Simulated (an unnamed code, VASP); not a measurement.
## Li3TaB4: VASP beside the unnamed code

```xyz
8
Lattice="-2.6832 2.6832 2.6832 2.6832 -2.6832 2.6832 2.6832 2.6832 -2.6832" Properties=species:S:1:pos:R:3 pbc="T T T"
Li    2.6832    0.0000    0.0000
Li    0.0000    0.0000    2.6832
Li    0.0000    2.6832    0.0000
Ta    0.0000    0.0000    0.0000
B     1.3416    1.3416   -1.3416
B    -1.3416    1.3416    1.3416
B     1.3416   -1.3416    1.3416
B     1.3416    1.3416    1.3416
```

Change from the starting cell: species swapped into the Tl3VS4 type (I-43m, No. 217).

Alike in both runs: task relaxation of cell and atoms; functional PBE; k mesh 10 × 10 × 10; occupations gaussian, width 0.1 eV; no spin polarisation.

|  | VASP | unnamed code |
| --- | --- | --- |
| version | VASP 6.6.1 | unnamed code |
| potentials or method | VASP PAW PBE potentials, release 64 (Li_sv, Ta_pv, B) | scalar-relativistic, plane waves, PAW |
| plane-wave cutoff (eV) | 600 | 420 |
| valence electrons in the cell | 32 | 34 |

|  | VASP | unnamed code | unnamed code less VASP |
| --- | --- | --- | --- |
| gap on the k mesh at the Fermi level, each at its own relaxed structure (eV) | none | none | - |
| relaxed volume (Å³/atom) | 9.70 | 9.69 | -0.012 |
| relaxed cell length with the largest relative difference (Å) | 4.654 | 4.652 | -0.0020 |

A gap of «none» marks a metal or a gap that the smearing closes. The two sets of potentials don't hold the same shells in valence.

Caveats: the cutoff is under 1.25 times the usual one of these potentials, so pressure, stress and relaxed cells hold a basis-set (Pulay) error (VASP). Spin-orbit coupling is left out, which matters for the levels of Ta.

Cost of the runs:

- unnamed code: 19 s of wall time on 1 thread of an AMD EPYC 7R43 (Zen 3), started by `dft run input.yaml --threads 1 --pin off --max-ram 2048MiB --backend cpu --events-out ev --progress --plain --runs-dir out`.

Each time is that of a single run on a shared host, so it is rough. The unnamed code's time covers its whole relaxation, of 3 steps. The unnamed code was a development build. These times show the scale of the cost.
